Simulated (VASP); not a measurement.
Level of theory: PBE GGA + U (Dudarev), VASP's PBE PAW potentials (set 64) (plane waves; VASP 6.6.1).

A VASP calculation is set up with these files.

**INCAR**
```
# general
SYSTEM    = MnF2
PREC      = Accurate
ENCUT     = 520
LREAL     = .False.   # projection in real space or not
LASPH     = .True.   # aspherical one-centre terms

# electronic loop
EDIFF     = 1E-6   # SCF stop (eV)
NELM      = 100
ALGO      = Normal   # blocked Davidson
LMAXMIX   = 4

# smearing
ISMEAR    = 0
SIGMA     = 0.05

# functional
GGA       = PE   # PBE

# spin
ISPIN     = 2

# DFT+U
LDAU      = .True.
LDAUTYPE  = 2   # Dudarev
LDAUL     = 2 -1
LDAUU     = 3.9 0
LDAUJ     = 0 0
LDAUPRINT = 1

# ions
IBRION    = 2
NSW       = 60
ISIF      = 3   # ions, shape and volume
EDIFFG    = -0.02

# output
LWAVE     = .False.
LCHARG    = .False.
LORBIT    = 10
```

**POSCAR**
```
MnF2
1
    4.9499955882     0.0000000000     0.0000000000
    0.0000000000     4.9499955882     0.0000000000
    0.0000000000     0.0000000000     3.3688868739
Mn F
2 4
Direct
  0.5000000000   0.5000000000   0.5000000000
  0.0000000000   0.0000000000   0.0000000000
  0.6953284022   0.6953284022   0.0000000000
  0.3046715978   0.3046715978   0.0000000000
  0.8046715978   0.1953284022   0.5000000000
  0.1953284022   0.8046715978   0.5000000000
```

File KPOINTS:
```
Automatic mesh
0
Gamma
4 4 6
0 0 0
```

POTCAR, in this order: Mn_pv F (PBE.64 set). Program: vasp_std. The INCAR's line for the spin-polarised start is left out here.

What VASP printed:

### OSZICAR
```
       N       E                     dE             d eps       ncg     rms          rms(c)
DAV:   1     0.692695872964E+03    0.69270E+03   -0.30335E+04  3600   0.163E+03
DAV:   2     0.250866306025E+02   -0.66761E+03   -0.62175E+03  3878   0.481E+02
DAV:   3    -0.376388380954E+02   -0.62725E+02   -0.62092E+02  3912   0.161E+02
DAV:   4    -0.387400617696E+02   -0.11012E+01   -0.10997E+01  3889   0.232E+01
DAV:   5    -0.387538137489E+02   -0.13752E-01   -0.13751E-01  3853   0.270E+00    0.198E+01
DAV:   6    -0.368539302159E+02    0.18999E+01   -0.20333E+01  3941   0.334E+01    0.148E+01
DAV:   7    -0.376214216209E+02   -0.76749E+00   -0.16864E+00  3787   0.114E+01    0.970E+00
DAV:   8    -0.368306591603E+02    0.79076E+00   -0.47240E-01  3927   0.755E+00    0.579E+00
DAV:   9    -0.379078863307E+02   -0.10772E+01   -0.11779E-01  3911   0.459E+00    0.110E+00
DAV:  10    -0.379055094436E+02    0.23769E-02   -0.32236E-02  3921   0.133E+00    0.316E-01
DAV:  11    -0.379057856273E+02   -0.27618E-03   -0.21902E-03  3835   0.314E-01    0.148E-01
DAV:  12    -0.379061907570E+02   -0.40513E-03   -0.14282E-03  3852   0.293E-01    0.102E-01
DAV:  13    -0.379062755634E+02   -0.84806E-04   -0.83852E-05  3836   0.803E-02    0.506E-02
DAV:  14    -0.379062866490E+02   -0.11086E-04   -0.41192E-05  3742   0.419E-02    0.277E-02
DAV:  15    -0.379062913926E+02   -0.47436E-05   -0.13423E-05  3615   0.221E-02    0.441E-03
DAV:  16    -0.379062917086E+02   -0.31599E-06   -0.73727E-07  2455   0.984E-03
   1 F= -.37906292E+02 E0= -.37906292E+02  d E =-.379063E+02  mag=    10.0000
       N       E                     dE             d eps       ncg     rms          rms(c)
DAV:   1    -0.379094640120E+02   -0.31726E-02   -0.23934E-01  3617   0.338E+00    0.447E-01
DAV:   2    -0.379077171418E+02    0.17469E-02   -0.78232E-03  3870   0.666E-01    0.274E-01
DAV:   3    -0.379073451842E+02    0.37196E-03   -0.48316E-04  3859   0.203E-01    0.137E-01
DAV:   4    -0.379071506326E+02    0.19455E-03   -0.18473E-04  4298   0.102E-01    0.571E-02
DAV:   5    -0.379071319105E+02    0.18722E-04   -0.55133E-05  3934   0.579E-02    0.262E-02
DAV:   6    -0.379071324130E+02   -0.50249E-06   -0.46966E-06  3286   0.171E-02
   2 F= -.37907132E+02 E0= -.37907132E+02  d E =-.840704E-03  mag=    10.0000
       N       E                     dE             d eps       ncg     rms          rms(c)
DAV:   1    -0.379105367776E+02   -0.34049E-02   -0.30369E-01  3607   0.381E+00    0.503E-01
DAV:   2    -0.379083254435E+02    0.22113E-02   -0.99390E-03  3870   0.753E-01    0.310E-01
DAV:   3    -0.379078547943E+02    0.47065E-03   -0.60322E-04  3869   0.227E-01    0.155E-01
DAV:   4    -0.379076063234E+02    0.24847E-03   -0.23530E-04  4296   0.115E-01    0.643E-02
DAV:   5    -0.379075825673E+02    0.23756E-04   -0.71082E-05  3909   0.660E-02    0.296E-02
DAV:   6    -0.379075832362E+02   -0.66891E-06   -0.62321E-06  3455   0.196E-02
   3 F= -.37907583E+02 E0= -.37907583E+02  d E =-.129153E-02  mag=    10.0000
```

OUTCAR:
```
------------------------ aborting loop because EDIFF is reached ----------------------------------------
  FORCE on cell =-STRESS in cart. coord.  units (eV):
  Direction    XX          YY          ZZ          XY          YZ          ZX
  --------------------------------------------------------------------------------------
  Total        0.0160309      0.0160309     -0.0823502     -0.0000000      0.0000000      0.0000000
  in kB        0.3104280      0.3104280     -1.5946596     -0.0000000      0.0000000      0.0000000
  external PRESSURE =      -0.3246012 kB  Pullay stress =       0.0000000 kB
  volume of cell :       82.74
      direct lattice vectors                 reciprocal lattice vectors
     4.964085211 -0.000000000  0.000000000     0.201446985  0.000000000  0.000000000
     0.000000000  4.964085211  0.000000000     0.000000000  0.201446985  0.000000000
     0.000000000  0.000000000  3.357600407     0.000000000  0.000000000  0.297831749
 POSITION                                       TOTAL-FORCE (eV/Angst)
 -----------------------------------------------------------------------------------
      2.48204      2.48204      1.67880         0.000000     -0.000000     -0.000000
      0.00000      0.00000      0.00000         0.000000     -0.000000     -0.000000
      3.44895      3.44895      0.00000        -0.000991     -0.000991     -0.000000
      1.51514      1.51514      0.00000         0.000991      0.000991      0.000000
      3.99718      0.96690      1.67880         0.000991     -0.000991     -0.000000
      0.96690      3.99718      1.67880        -0.000991      0.000991     -0.000000
 -----------------------------------------------------------------------------------
    total drift:                                0.000000      0.000000      0.000000
  FREE ENERGIE OF THE ION-ELECTRON SYSTEM (eV)
  ---------------------------------------------------
  free  energy   TOTEN  =       -37.9075832362 eV

  energy  without entropy=      -37.9075832362  energy(sigma->0) =      -37.90758324

 total charge

# of ion       s       p       d       tot
------------------------------------------
    1        0.155   6.132   4.929  11.216
    2        0.155   6.132   4.929  11.216
    3        1.733   4.368   0.000   6.101
    4        1.733   4.368   0.000   6.101
    5        1.733   4.368   0.000   6.101
    6        1.733   4.368   0.000   6.101
--------------------------------------------------
tot          7.243  29.734   9.858  46.835

 magnetization (x)

# of ion       s       p       d       tot
------------------------------------------
    1        0.023   0.020   4.650   4.694
    2        0.023   0.020   4.650   4.694
    3        0.006   0.047   0.000   0.053
    4        0.006   0.047   0.000   0.053
    5        0.006   0.047   0.000   0.053
    6        0.006   0.047   0.000   0.053
--------------------------------------------------
tot          0.072   0.229   9.301   9.601

 reached required accuracy - stopping structural energy minimisation
```
(Selected blocks of OUTCAR.)

### CONTCAR
```
MnF2
   1.00000000000000
     4.9640852110101070   -0.0000000000000000    0.0000000000000000
     0.0000000000000000    4.9640852110101070    0.0000000000000000
     0.0000000000000000    0.0000000000000000    3.3576004067319984
  Mn              F
     2     4
Direct
     0.5000000000000000    0.5000000000000000    0.5000000000000000
     0.0000000000000000    0.0000000000000000    0.0000000000000000
     0.6947798397159887    0.6947798397159887    0.0000000000000000
     0.3052201602840113    0.3052201602840113    0.0000000000000000
     0.8052201602840113    0.1947798397159887    0.5000000000000000
     0.1947798397159887    0.8052201602840113    0.5000000000000000
```

The run has a spin-polarised start. It ends ferromagnetic, whereas real MnF2 orders antiferromagnetically. Other spin orders were not tried in this run.

The structure comes from a computed database's MnF2 entry (P4_2/mnm); how it stands against other phases isn't given here. This run relaxes it. Symmetry was kept, so distortions that lower it aren't found. The start is the result of an earlier pass.
